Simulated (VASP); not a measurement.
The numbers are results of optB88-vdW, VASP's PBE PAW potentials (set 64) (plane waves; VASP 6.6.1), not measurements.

Input for VASP

INCAR:
```
GGA = BO
NSW = 30
LMAXMIX = 4
LCHARG = F
LREAL = F   ! projection in real space or not
PARAM1 = 0.1833333333
SIGMA = 0.1   ! width (eV)
LASPH = T   ! aspherical one-centre terms
ISIF = 4   ! ions and shape, fixed volume
LWAVE = F
ENCUT = 520
EDIFF = 1E-7   ! SCF stop (eV)
EDIFFG = -0.01   ! ionic stop
PREC = Accurate
SYSTEM = TiSe2
AGGAC = 0.0
NELM = 100
ALGO = Normal
PARAM2 = 0.22
LUSE_VDW = T
ISMEAR = 1   ! Methfessel-Paxton
IBRION = 2
```

### POSCAR
```
TiSe2
1.0
  1.8103128214  -3.1355538568   0.0000000000
  1.8103128214   3.1355538568   0.0000000000
  0.0000000000   0.0000000000   6.1447728232
Ti Se
1 2
Cartesian
  0.0000000000   0.0000000000   0.0000000000
  1.8103128214   1.0451867093   1.5743497146
  1.8103128214  -1.0451867093   4.5704231086
```

File KPOINTS:
```
Automatic mesh
0
Gamma
10 10 5
0 0 0
```

POTCAR, in this order: Ti_sv Se (PBE.64 set). Program: vasp_std.

The resulting files:

**OSZICAR**
```
       N       E                     dE             d eps       ncg     rms          rms(c)
DAV:   1     0.203561739721E+03    0.20356E+03   -0.11605E+04  1856   0.144E+03
DAV:   2     0.565033421448E+01   -0.19791E+03   -0.19600E+03  2080   0.360E+02
DAV:   3    -0.148551855147E+02   -0.20506E+02   -0.19994E+02  2912   0.103E+02
DAV:   4    -0.154208692842E+02   -0.56568E+00   -0.56539E+00  2312   0.179E+01
DAV:   5    -0.154508424392E+02   -0.29973E-01   -0.29971E-01  2968   0.330E+00    0.119E+01
DAV:   6    -0.145565373759E+02    0.89431E+00   -0.62775E+01  2664   0.498E+01    0.155E+01
DAV:   7    -0.125213224190E+02    0.20352E+01   -0.54302E+01  2632   0.434E+01    0.553E+00
DAV:   8    -0.119973921894E+02    0.52393E+00   -0.43755E+00  2368   0.147E+01    0.142E+00
DAV:   9    -0.120156737556E+02   -0.18282E-01   -0.13746E-01  2016   0.282E+00    0.133E+00
DAV:  10    -0.119954896056E+02    0.20184E-01   -0.23427E-01  2488   0.318E+00    0.320E-01
DAV:  11    -0.119962434096E+02   -0.75380E-03   -0.27935E-02  2424   0.115E+00    0.246E-01
DAV:  12    -0.119952784144E+02    0.96500E-03   -0.66179E-03  2416   0.547E-01    0.234E-02
DAV:  13    -0.119953059706E+02   -0.27556E-04   -0.16825E-04  2232   0.118E-01    0.356E-02
DAV:  14    -0.119952829737E+02    0.22997E-04   -0.14408E-04  2752   0.710E-02    0.336E-03
DAV:  15    -0.119952834442E+02   -0.47048E-06   -0.19849E-06  1912   0.129E-02    0.307E-03
DAV:  16    -0.119952833673E+02    0.76878E-07   -0.84192E-07  2208   0.629E-03
   1 F= -.11995283E+02 E0= -.11995248E+02  d E =-.119953E+02
       N       E                     dE             d eps       ncg     rms          rms(c)
DAV:   1    -0.120119710039E+02   -0.16688E-01   -0.12594E+00  1856   0.535E+00    0.390E-01
DAV:   2    -0.120166724970E+02   -0.47015E-02   -0.56418E-02  1944   0.142E+00    0.245E-01
DAV:   3    -0.120165092287E+02    0.16327E-03   -0.59458E-03  2816   0.542E-01    0.150E-01
DAV:   4    -0.120163374824E+02    0.17175E-03   -0.11470E-03  2312   0.213E-01    0.110E-01
DAV:   5    -0.120163221715E+02    0.15311E-04   -0.27398E-04  1976   0.117E-01    0.235E-02
DAV:   6    -0.120163238848E+02   -0.17133E-05   -0.38003E-05  2096   0.471E-02    0.930E-03
DAV:   7    -0.120163245779E+02   -0.69310E-06   -0.10467E-06  2568   0.982E-03    0.644E-03
DAV:   8    -0.120163243648E+02    0.21313E-06   -0.77814E-07  2016   0.502E-03    0.132E-03
DAV:   9    -0.120163243738E+02   -0.89963E-08   -0.12898E-07  1232   0.206E-03
   2 F= -.12016324E+02 E0= -.12016278E+02  d E =-.210410E-01
       N       E                     dE             d eps       ncg     rms          rms(c)
DAV:   1    -0.120192428568E+02   -0.29185E-02   -0.13149E+00  1856   0.547E+00    0.401E-01
DAV:   2    -0.120241477084E+02   -0.49049E-02   -0.59014E-02  1936   0.147E+00    0.260E-01
DAV:   3    -0.120239454383E+02    0.20227E-03   -0.62304E-03  2800   0.565E-01    0.155E-01
DAV:   4    -0.120237719569E+02    0.17348E-03   -0.11777E-03  2336   0.220E-01    0.115E-01
DAV:   5    -0.120237555757E+02    0.16381E-04   -0.29255E-04  1968   0.122E-01    0.242E-02
DAV:   6    -0.120237571699E+02   -0.15942E-05   -0.40767E-05  2032   0.489E-02    0.972E-03
DAV:   7    -0.120237578198E+02   -0.64990E-06   -0.11524E-06  2600   0.102E-02    0.671E-03
DAV:   8    -0.120237575892E+02    0.23057E-06   -0.83191E-07  2008   0.518E-03    0.140E-03
DAV:   9    -0.120237575988E+02   -0.95497E-08   -0.13885E-07  1280   0.215E-03
   3 F= -.12023758E+02 E0= -.12023716E+02  d E =-.284742E-01
       N       E                     dE             d eps       ncg     rms          rms(c)
DAV:   1    -0.120502525271E+02   -0.26495E-01   -0.12355E+00  1856   0.121E+01    0.983E-01
DAV:   2    -0.120470524059E+02    0.32001E-02   -0.26410E-01  2208   0.362E+00    0.951E-01
DAV:   3    -0.120341211126E+02    0.12931E-01   -0.12406E-01  2560   0.242E+00    0.377E-01
DAV:   4    -0.120309387451E+02    0.31824E-02   -0.13763E-02  2280   0.759E-01    0.895E-02
DAV:   5    -0.120309064472E+02    0.32298E-04   -0.60420E-04  2096   0.199E-01    0.288E-02
DAV:   6    -0.120309032501E+02    0.31971E-05   -0.43935E-05  2536   0.520E-02    0.112E-02
DAV:   7    -0.120309037717E+02   -0.52157E-06   -0.45777E-06  2320   0.175E-02    0.367E-03
DAV:   8    -0.120309040208E+02   -0.24912E-06   -0.87138E-07  2208   0.805E-03    0.147E-03
DAV:   9    -0.120309040274E+02   -0.66207E-08   -0.78998E-08  1120   0.212E-03
   4 F= -.12030904E+02 E0= -.12030862E+02  d E =-.714643E-02
       N       E                     dE             d eps       ncg     rms          rms(c)
DAV:   1    -0.120884268417E+02   -0.57523E-01   -0.33054E+00  1856   0.197E+01    0.163E+00
DAV:   2    -0.120782467281E+02    0.10180E-01   -0.75968E-01  2288   0.615E+00    0.151E+00
DAV:   3    -0.120431544879E+02    0.35092E-01   -0.32343E-01  2552   0.395E+00    0.584E-01
DAV:   4    -0.120353455438E+02    0.78089E-02   -0.30076E-02  2216   0.114E+00    0.148E-01
DAV:   5    -0.120352731412E+02    0.72403E-04   -0.13588E-03  2120   0.317E-01    0.444E-02
DAV:   6    -0.120352632229E+02    0.99183E-05   -0.14545E-04  2512   0.897E-02    0.204E-02
DAV:   7    -0.120352639476E+02   -0.72467E-06   -0.29697E-05  2256   0.463E-02    0.693E-03
DAV:   8    -0.120352643878E+02   -0.44024E-06   -0.46703E-06  2152   0.192E-02    0.246E-03
DAV:   9    -0.120352644387E+02   -0.50839E-07   -0.23146E-07  1440   0.417E-03
   5 F= -.12035264E+02 E0= -.12035400E+02  d E =-.115068E-01
```

File OUTCAR:
```
------------------------ aborting loop because EDIFF is reached ----------------------------------------
  FORCE on cell =-STRESS in cart. coord.  units (eV):
  Direction    XX          YY          ZZ          XY          YZ          ZX
  --------------------------------------------------------------------------------------
  Total       -0.4605823     -0.4605823     -0.4705657      0.0000000     -0.0000000      0.0000000
  in kB      -10.5782569    -10.5782573    -10.8075469      0.0000000     -0.0000000      0.0000000
  external PRESSURE =     -10.6546870 kB  Pullay stress =       0.0000000 kB
  volume of cell :       69.76
      direct lattice vectors                 reciprocal lattice vectors
     1.785333964 -3.092289186 -0.000000000     0.280059647 -0.161692510  0.000000000
     1.785333964  3.092289186  0.000000000     0.280059647  0.161692510 -0.000000000
     0.000000000  0.000000000  6.317920468     0.000000000 -0.000000000  0.158279929
  FREE ENERGIE OF THE ION-ELECTRON SYSTEM (eV)
  ---------------------------------------------------
  free  energy   TOTEN  =       -12.0352644387 eV

  energy  without entropy=      -12.0356697988  energy(sigma->0) =      -12.03539956

 reached required accuracy - stopping structural energy minimisation
```
(Selected blocks of OUTCAR.)

File CONTCAR:
```
TiSe2
   1.00000000000000
     1.7853339640222281   -3.0922891859775481   -0.0000000000000000
     1.7853339640222281    3.0922891859775481    0.0000000000000000
     0.0000000000000000    0.0000000000000000    6.3179204683266033
  Ti              Se
     1     2
Direct
     0.0000000000000000    0.0000000000000000    0.0000000000000000
     0.3333330000000032    0.6666669999999968    0.2441987566094626
     0.6666669999999968    0.3333330000000032    0.7558012433905373
```

**OUTCAR**
```
 val. band max:        3.8955686349   @ k =   0.0000   0.4000   0.4000

 cond. band min:       3.9724722119   @ k =   0.0000   0.4000   0.2000


 Fermi energy:         3.9175362755

 k-point     1 :       0.0000    0.0000    0.0000
  band No.  band energies     occupation
      1     -53.6677      2.00000
      2     -29.9898      2.00000
      3     -29.9826      2.00000
      4     -29.9826      2.00000
      5      -9.7419      2.00000
      6      -8.5872      2.00000
      7      -0.9803      2.00000
      8       1.6883      2.00000
      9       1.6883      2.00000
     10       3.7843      2.06787
     11       4.3359     -0.00000
     12       4.3360     -0.00000
     13       4.3540     -0.00000
     14       4.3540     -0.00000
     15       4.5708     -0.00000
     16       7.1653      0.00000

 k-point     2 :       0.1000    0.0000    0.0000
  band No.  band energies     occupation
      1     -53.6671      2.00000
      2     -29.9899      2.00000
      3     -29.9882      2.00000
      4     -29.9843      2.00000
      5      -9.6425      2.00000
      6      -8.5501      2.00000
      7      -0.8446      2.00000
      8       1.4350      2.00000
      9       1.7162      2.00000
     10       3.3067      2.00000
     11       3.7331      2.02555
     12       3.8291      2.01715
     13       4.4344     -0.00000
     14       4.8765     -0.00000
     15       4.8835     -0.00000
     16       6.8294      0.00000

 k-point     3 :       0.2000    0.0000    0.0000
  band No.  band energies     occupation
      1     -53.6655      2.00000
      2     -30.0090      2.00000
      3     -29.9886      2.00000
      4     -29.9841      2.00000
      5      -9.3641      2.00000
      6      -8.4518      2.00000
      7      -0.4571      2.00000
      8       0.9228      2.00000
      9       1.7702      2.00000
     10       1.8906      2.00000
     11       3.2004      2.00000
     12       3.5434      2.00000
     13       4.3079     -0.00000
...
```

The compound is TiSe2 in the 1T layered structure. This cell is one point of a volume scan, at 1.06 of the reference volume. Symmetry was kept, so distortions that lower it aren't found.
